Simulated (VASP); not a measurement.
Input:

```xyz
4
Lattice="3.8309 0.0000 0.0000 -1.9155 3.3177 0.0000 0.0000 0.0000 5.1404" Properties=species:S:1:pos:R:3 pbc="T T T"
Co     0.0000     0.0000     3.8631
Co    -1.9155     3.3177     1.2773
Sb     1.9155     1.1059     2.5702
Te     0.0000     2.2118     0.0000
```

These are PBEsol GGA, VASP's PBE PAW potentials (set 64) (plane waves; VASP 6.6.1) values and carry that method's errors. Settings: 400 eV cut-off, 10×10×7 Γ-centred mesh, tetrahedra with Blöchl corrections, potentials Co Sb Te.

The cores are frozen, which limits the accuracy of field gradients.

Q: Give the principal components of the electric field gradient (V/Å²) and the asymmetry η at each nucleus.

A: 
```json
[
 {"atom": "Co1", "Vxx": "0.4", "Vyy": "0.4", "Vzz": "-0.8", "η": "0.01"},
 {"atom": "Co2", "Vxx": "0.4", "Vyy": "0.4", "Vzz": "-0.8", "η": "0.01"},
 {"atom": "Sb3", "Vxx": "-55.3", "Vyy": "-55.3", "Vzz": "110.5", "η": "0.00"},
 {"atom": "Te4", "Vxx": "-42.4", "Vyy": "-42.4", "Vzz": "84.8", "η": "0.00"}
]
```

Both Co atoms sit on a threefold axis, so their η is zero by symmetry; the 0.01 is numerical noise.

The structure comes from a computed database's Co2SbTe entry (P-6m2); how it stands against other phases isn't given here. It was relaxed first, which changed the volume by -5 %. The run is not spin-polarised, so no magnetic state was tried.
